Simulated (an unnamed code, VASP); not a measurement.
# AlAs: VASP beside the unnamed code, part 2 of 3

Wanted: the spread between two codes on one cell, functional and k mesh. The cell is taken from a series of runs on this material, whose earlier steps may have relaxed, scaled, displaced or heated it; both programs get it as it stands.

VASP 6.6.1 and the unnamed code.

So far: Set-up; VASP: zone-centre phonons, PBEsol, pair 1.

### 3. The unnamed code: zone-centre phonons, PBEsol, pair 1

Level of this step: the unnamed code beside VASP: Kohn-Sham DFT, plane waves, PBEsol (unnamed code).

The unnamed code runs on its PAW soft_1 files.

The same cell, functional and mesh now go to the unnamed code, which takes its cutoff from its data sets.

Contents of input.yaml:

```yaml
crystal:
  lattice:
    - [3.9458901522, 0.0, 0.0]
    - [-1.9729450761, 3.4172411123, 0.0]
    - [0.0, 0.0, 24.7]
  atoms:
    - { symbol: Al, position: [0.3333333333, 0.6666666667, 0.4155671856] }
    - { symbol: As, position: [0.6666666667, 0.3333333333, 0.3941494136] }
  periodic: [true, true, false]
kpoints:
  mp_grid: { grid: [9, 9, 1] }
hamiltonian:
  xc: pbesol
  pseudopotentials: { kind: paw, paw: { folder: soft_1 }, xc_functional: pbe }
scf:
  occupations: { method: fixed }
output:
  eigenvalues: true
phonons:
  method: dfpt
```

Run with:

```bash
dft run input.yaml --threads 4 --pin off --max-ram 16384MiB --backend cpu --events-out ev --progress --plain --runs-dir out
```

Numbers of over 12 decimals in the logs are rounded to 6 here.

Log:

```text
Engine: dft, aarch64-unknown-linux-gnu
Pseudopotentials: kind: paw
Pseudopotential: Al, paw, valence charge 3, recommended cutoff 420 eV (normal), soft_1/Al.paw
Pseudopotential: As, paw, valence charge 15, recommended cutoff 420 eV (normal), soft_1/As.paw
Functional definition: PBEsol
  exchange = pbesol_x
  correlation = pbesol_c
Crystal: 2 atoms, lattice volume = 333.056 Å³
Basis set: ecut = 420 eV, 6599 PW (Γ), exchange–correlation on 54×54×360 points (8 copies of the dense FFT grid, shifted against one another)
Bands: 13, of which v1, the nominal top of the filled ones, is band 9 counted from 1 (8 counted from 0)
Symmetry: 6 space group operations
k-points: 25 of 81 (irreducible under 2 space group operations, time reversal used)
Non-local potential: Al, projectors of the file, l = 0: 2, l = 1: 2, l = 2: 1
Non-local potential: As, projectors of the file, l = 0: 2, l = 1: 2, l = 2: 3, l = 3: 1
PAW form: soft (Blöchl's): semilocal exchange-correlation on the pseudo side does not see the compensation charge
PAW frozen core: Al, regenerated for the run's functional, and the local potential with it (the file was generated under x = pbe(κ = 0.804, μ = 0.219515), c = pbe(β = 0.066725))
PAW frozen core: As, regenerated for the run's functional, and the local potential with it (the file was generated under x = pbe(κ = 0.804, μ = 0.219515), c = pbe(β = 0.066725))
PAW one-centre angular grid: Al, 110 points (default); XC on 64 Gauss nodes
PAW one-centre angular grid: As, 590 points (default); XC on 64 Gauss nodes
Initial density: superposition of atomic densities (neutral atoms: chi_scale 0, normalization atom)
Initial wavefunctions: pseudopotential atomic-orbital guess
Functional: x = pbesol(κ = 0.804, μ = 0.123457), c = pbesol(β = 0.046)
SCF iter   1: F=—  HF=-5337.855309 eV  |F-HF|=—  |Δ(HF+E_count)|=         —  Δρ=1.66e-2  dr2=1.96e0  ethr=3.10e-3  ⟨swp⟩=6.7  Hψ=1981  notcnv=0  defer=44
preconditioner: auto → none  [insulator: Δε(μ)=2.498 eV  Ē_g=9.566 eV  n_scr=12 (ndim 8)  ℏωp=5.8 eV  f_vac=0.771  ε∞_Penn≈1.4]
SCF iter   2: F=—  HF=-5337.514016 eV  |F-HF|=—  |Δ(HF+E_count)|=   3.41e-1  Δρ=8.59e-3  dr2=1.28e0  ethr=3.10e-3  ⟨swp⟩=5.0  Hψ=948  notcnv=0  defer=50
SCF iter   3: F=—  HF=-5337.347493 eV  |F-HF|=—  |Δ(HF+E_count)|=   1.67e-1  Δρ=5.40e-3  dr2=3.82e-1  ethr=3.10e-3  ⟨swp⟩=4.2  Hψ=863  notcnv=0  defer=47
SCF iter   4: F=—  HF=-5337.282038 eV  |F-HF|=—  |Δ(HF+E_count)|=   6.55e-2  Δρ=2.60e-3  dr2=5.87e-2  ethr=2.12e-3  ⟨swp⟩=2.3  Hψ=512  notcnv=0  defer=50
SCF iter   5: F=—  HF=-5337.270064 eV  |F-HF|=—  |Δ(HF+E_count)|=   1.20e-2  Δρ=5.69e-4  dr2=1.22e-3  ethr=3.26e-4  ⟨swp⟩=2.9  Hψ=540  notcnv=0  defer=50
SCF iter   6: F=—  HF=-5337.269817 eV  |F-HF|=—  |Δ(HF+E_count)|=   2.47e-4  Δρ=1.09e-4  dr2=6.42e-5  ethr=6.78e-6  ⟨swp⟩=3.0  Hψ=583  notcnv=0  defer=50
SCF iter   7: F=—  HF=-5337.269814 eV  |F-HF|=—  |Δ(HF+E_count)|=   3.32e-6  Δρ=2.31e-5  dr2=1.34e-6  ethr=3.57e-7  ⟨swp⟩=2.6  Hψ=492  notcnv=0  defer=50
SCF iter   8: F=—  HF=-5337.269818 eV  |F-HF|=—  |Δ(HF+E_count)|=   3.80e-6  Δρ=2.84e-6  dr2=4.09e-8  ethr=7.45e-9  ⟨swp⟩=3.6  Hψ=691  notcnv=0  defer=50
SCF iter   9: F=—  HF=-5337.269818 eV  |F-HF|=—  |Δ(HF+E_count)|=   1.19e-8  Δρ=4.96e-7  dr2=9.51e-10  ethr=2.27e-10  ⟨swp⟩=2.4  Hψ=475  notcnv=0  defer=50
SCF iter  10: F=-5337.269818 eV  HF=-5337.269818 eV  |F-HF|=2.46e-11  |Δ(HF+E_count)|=   2.01e-9  Δρ=9.34e-8  dr2=7.66e-11  ethr=1.00e-12  ⟨swp⟩=19.7  Hψ=3468  notcnv=0
SCF 1 converged in 10 iterations: F = -5337.269818 eV  dr2 = 7.66e-11
  greatest PAW one-centre occupation: 0.999 electrons in one spin orbital (limit 2), on the As atom at site 1 (counted from 0), in its partial waves of l = 2
DFPT response loops at Γ: preconditioner auto → none (the input reference at scf.mixing.eps_inf says where Resta's filter doesn't serve); β = 0.50; Broyden in place of MSR1
SCF converged after 10 iterations
Free energy (F): -5337.269818 eV
Harris-Foulkes:  -5337.269818 eV  (|F-HF|=2.46e-11)
Internal energy: -5337.269818 eV  (E = F + TS)
E sigma→0 (E₀):  -5337.269818 eV
Fermi energy:    -5.247070 eV
--- Per-component energies (eV) ---
  E_band       = -468.493419
  E_kinetic    = 119.701963
  E_local      = -14349.525270  (includes V_loc(G=0)·N_el)
  E_nonlocal   = -381.418018
  E_hartree    = 7180.542167
  E_xc         = -106.309468
  E_vxc        = -101.579000  (∫ρ·V_xc dr)
  E_paw        = -2427.947260  (= ΣΔE_a)
  E_vpaw       = -116.757066  (= ΣTr[D̂ρ^β])
  E_aug_tail   = -0.000010  (compensation charges beyond the density's cutoff)
  E_ewald      = 4626.700507
  E_core_change = 0.985569  (= ΣΔE_core)
  E_smearing   = -0.000000  (= −TS)
  E_closure    = -0.000000  (closes the sum)
  Σ components = -5337.269818   (vs F -5337.269818, Δ=0.00e0)
--- Band table (eV; the first three rows and the last of 25) ---
  k-point 0: bands = [... 5 lower, -16.2329, -7.4720, -5.5324, -5.5324, -3.0439, -1.4472 (-1.4474°), -0.2410, -0.1813]
  k-point 1: bands = [... 5 lower, -16.1252, -7.4107, -6.3980, -5.7209, -2.5374, -1.1681 (-1.1684°), -0.3005, -0.0314]
  k-point 2: bands = [... 5 lower, -15.8218, -8.1461, -6.8055, -6.1190, -2.2665, -1.4353 (-1.4353°), 0.1435, 0.4780]
  k-point 24: bands = [... 5 lower, -15.1866, -9.6105, -7.5723, -5.9645, -2.4282, -0.1011 (-0.1011°), 0.1215, 0.9382]
  ° read free of the cell's end (the report's vacuum.weakly_bound_levels)
--- Phonons (Γ-DFPT): 4 representative perturbations + reference, on 25 of 81 k-points (Σ response iterations 13) ---
  k mesh reduced under 2 symmetry operations, with k and −k counted as one. Each operation leaves every solved perturbation unchanged. A smaller set is not used because it would not reduce the number of displacements times k-points to solve
  ASR residual: 2.505e-4 → 0.000e0 eV/Å²; symmetrization residual: 1.679e-5 eV/Å²
  ASR residual per site (eV/Å²): 6.40e-5 2.50e-4
  Γ frequencies (cm⁻¹): 0.00 0.00 0.00 162.35 428.19 428.19
  non-analytic LO–TO correction: not included (Born effective charges unavailable; polar crystals: no LO–TO splitting at Γ)
```

The job ended after 17 s (4 threads of Arm Neoverse V1, shared host; peak memory 0.88 GiB).

The column dr2 measures how far the density is from self-consistency, as an energy; F and HF (Harris–Foulkes) agree once it is small.

### 4. Differences

Known differences besides the potentials themselves: fixed occupations in the unnamed code, narrow Gaussian smearing in VASP; the unnamed code cuts the interaction across the vacuum, VASP repeats the sheet without a dipole correction; the data sets hold 18 valence electrons in the unnamed code (on its PAW soft_1 files) and 8 in VASP; the cutoff is 420 eV in the unnamed code and 500 eV in VASP; the unnamed code makes its cores anew for this functional, VASP keeps those of its PBE data sets. Total energies have different zeros and are not compared.

Compared:

| quantity | unnamed code | VASP | difference |
| --- | --- | --- | --- |
| optical mode 1 (cm⁻¹) | 162.3 | 160.6 | +1.06 % |
| optical mode 2 to 3 (cm⁻¹) | 428.2 | 431.1 | -0.68 % |

Modes are paired by rising frequency, not by their patterns, so a pair may set unlike modes beside each other; they are those without the splitting of longitudinal modes. Where the cell holds vacuum, a pressure given here is an average over it and none of the material.

### 5. The unnamed code: zone-centre phonons, PBEsol, pair 2

Second derivatives magnify differences that forces hide, and they need a tight electronic threshold.

The cell is taken from a series of runs on this material, whose earlier steps may have relaxed, scaled, displaced or heated it; both programs get it as it stands.

input.yaml, the sections that differ from step 3:

```yaml
crystal:
  lattice:
    - [3.905625967, 0.0, 0.0]
    - [-1.9528129835, 3.4869807268, 0.0]
    - [0.0, 0.0, 24.7]
  atoms:
    - { symbol: Al, position: [0.3351601217, 0.6703202433, 0.4150673632] }
    - { symbol: As, position: [0.6648398783, 0.3296797567, 0.394649236] }
  periodic: [true, true, false]
# kpoints, hamiltonian, scf, output, phonons: as in step 3
```

Log:

```text
zone centre: on kpoints.mp_grid the ground state, and the responses unless they are solved on pairs of k-points, stand on 25 of the mesh's 81 k-points, reduced under 2 symmetry operations, with k and −k counted as one. Each operation leaves every solved displacement unchanged or reverses it
[...]
Crystal: 2 atoms, lattice volume = 336.385 Å³
[...]
k-point 2: bands = [... 5 lower, -15.8407, -8.2972, -6.8107, -6.0099, -2.2115, -1.3795 (-1.3795°), 0.0860, 0.3792]
  k-point 24: bands = [... 5 lower, -15.1739, -9.6349, -7.6431, -5.9233, -2.4119, -0.3221 (-0.3221°), -0.1075, 0.8032]
  ° read free of the cell's end (the report's vacuum.weakly_bound_levels)
[...]
ASR residual: 1.752e-4 → 0.000e0 eV/Å²; symmetrization residual: 4.016e-6 eV/Å²
  ASR residual per site (eV/Å²): 6.81e-5 1.75e-4
  Γ frequencies (cm⁻¹): 0.00 0.00 0.00 154.08 423.84 424.56
[...]
[key lines of the parts left out:]
SCF converged after 10 iterations
Free energy (F): -5337.274019 eV
Fermi energy:    -5.250662 eV
```

Run time: 22 s. Hardware: 4 threads of Arm Neoverse V1, shared host; peak memory 0.88 GiB.

### 6. VASP: zone-centre phonons, PBEsol, pair 2

The same cell, functional and mesh now go to VASP, with its own data sets.

Contents of INCAR:

```
SYSTEM = AlAs
PREC = Accurate
ENCUT = 500
EDIFF = 1E-08
NELM = 120
ISMEAR = 0
SIGMA = 0.01
LREAL = .FALSE.
ALGO = Normal
GGA = PS
NBANDS = 10
LORBIT = 11
LWAVE = .FALSE.
LCHARG = .FALSE.
ISIF = 2
IBRION = 8
LASPH = .TRUE.
GGA_COMPAT = .FALSE.
EFERMI = MIDGAP
NELMDL = -8
KPAR = 2
```

Contents of POSCAR:

```
AlAs
1.0
    3.9056259670      0.0000000000      0.0000000000
   -1.9528129835      3.4869807268      0.0000000000
    0.0000000000      0.0000000000     24.7000000000
Al As
1 1
Direct
    0.3351601217      0.6703202433      0.4150673632
    0.6648398784      0.3296797567      0.3946492360
```

Contents of KPOINTS:

```
Automatic mesh
0
Gamma
9 9 1
0 0 0
```

The projector-augmented-wave data sets are Al and As (PBE family, release 64).

Run with:

```bash
mpirun -np 2 vasp_std
```

Log:

```text
[banner, memory and clock lines left out]
running    2 mpi-ranks, on    1 nodes
[...]
[... a notice as in an earlier step ...]

 LDA part: xc-table for (Slater+PW92), standard interpolation
 POSCAR, INCAR and KPOINTS ok, starting setup
[...]
entering main loop
       N       E                     dE             d eps       ncg     rms          rms(c)
DAV:   1     0.427358297394E+02    0.42736E+02   -0.20254E+03   500   0.463E+02
DAV:   2    -0.480967083159E+01   -0.47546E+02   -0.43401E+02   734   0.753E+01
DAV:   3    -0.933244296513E+01   -0.45228E+01   -0.45172E+01   632   0.316E+01
DAV:   4    -0.946102319724E+01   -0.12858E+00   -0.12856E+00   840   0.658E+00
[...]
DAV:  27    -0.888580370839E+01   -0.28398E-07    0.44007E-11   746   0.384E-05    0.938E-06
DAV:  28    -0.888580372613E+01   -0.17739E-07   -0.72425E-11   652   0.400E-05    0.841E-06
DAV:  29    -0.888580373153E+01   -0.53950E-08    0.19450E-10   704   0.185E-05
   1 F= -.88858037E+01 E0= -.88858037E+01  d E =0.000000E+00
[...]
RMM:  12    -0.461253599591E-01   -0.20359E-07    0.79483E-10  1020   0.326E-05    0.468E-06
RMM:  13    -0.461253289445E-01    0.31015E-07    0.43306E-09  1035   0.222E-05    0.428E-06
RMM:  14    -0.461253341238E-01   -0.51793E-08    0.10623E-08  1036   0.225E-05    0.145E-06
 first order change of Fermi-energy   0.58840E+00
 force on displaced ion       2 direction 2 :  -0.000 -13.333  -0.133
 Linear response progress:
  Degree of freedom:   6/  6
       N       E                     dE             d eps       ncg     rms          rms(c)
RMM:   1    -0.644191915120E-01   -0.64419E-01    0.80889E-02  1001   0.108E+00
RMM:   2    -0.644949325036E-01   -0.75741E-04   -0.82843E-04   840   0.178E-01    0.524E-02
RMM:   3    -0.644889872700E-01    0.59452E-05   -0.17271E-04   977   0.546E-02    0.271E-02
RMM:   4    -0.645342887158E-01   -0.45301E-04   -0.54340E-05   991   0.294E-02    0.986E-03
[...]
RMM:  12    -0.645188529292E-01   -0.44730E-07   -0.57023E-09  1058   0.181E-04    0.264E-05
RMM:  13    -0.645189098931E-01   -0.56964E-07   -0.61560E-09  1070   0.177E-04    0.126E-05
RMM:  14    -0.645189180971E-01   -0.82040E-08   -0.15468E-10  1046   0.385E-05    0.843E-06
 first order change of Fermi-energy   0.26735E+00
 force on displaced ion       2 direction 3 :  -0.000  -0.131  -1.691
 Linear response finished
```

Hardware: 2 MPI ranks of Intel Xeon 6975P-C (Granite Rapids), shared host.

Parts of OUTCAR (step 6):

```text
  Total        1.4950974      0.6124746      0.0067664      0.0000000      0.0014215      0.0000000
  in kB        7.1210318      2.9171686      0.0322277      0.0000000      0.0067704      0.0000000
  external PRESSURE =       3.3568094 kB  Pullay stress =       0.0000000 kB

 POSITION                                       TOTAL-FORCE (eV/Angst)
 -----------------------------------------------------------------------------------
      0.00000      2.33739     10.25216         0.000000      0.002865      0.020963
      1.95281      1.14959      9.74784         0.000000     -0.002865     -0.020963
 -----------------------------------------------------------------------------------
    total drift:                               -0.000001     -0.000070     -0.000028

[... 2 further parts left out ...]
```

### 7. Side by side

What differs besides the data sets and the points named for the pairs above, as far as they apply: the data sets hold 18 valence electrons in the unnamed code (on its PAW soft_1 files) and 8 in VASP. Total energies have different zeros and are not compared.

Compared:

| quantity | unnamed code | VASP | difference |
| --- | --- | --- | --- |
| optical mode 1 (cm⁻¹) | 154.1 | 152.3 | +1.18 % |
| optical mode 2 (cm⁻¹) | 423.8 | 426.7 | -0.67 % |
| optical mode 3 (cm⁻¹) | 424.6 | 427.5 | -0.69 % |

Modes are paired by rising frequency, not by their patterns, so a pair may set unlike modes beside each other; they are those without the splitting of longitudinal modes. Where the cell holds vacuum, a pressure given here is an average over it and none of the material.

[end of part 2 of 3]

[Lines on the potential files, build, host, timing and source positions are cut from VASP's logs without a mark.]

[Logs are printed without paths, hosts, clocks, repeated set-up lines and the standing remarks that a program may print on its own settings, such as how far it seeks lower states.]

[Hosts, paths, dates, database ids (printed as entryN), source tags and the programs' standing remarks are cut or masked in the printed files.]

[VASP runs that did not converge can be left out without a line of their own.]
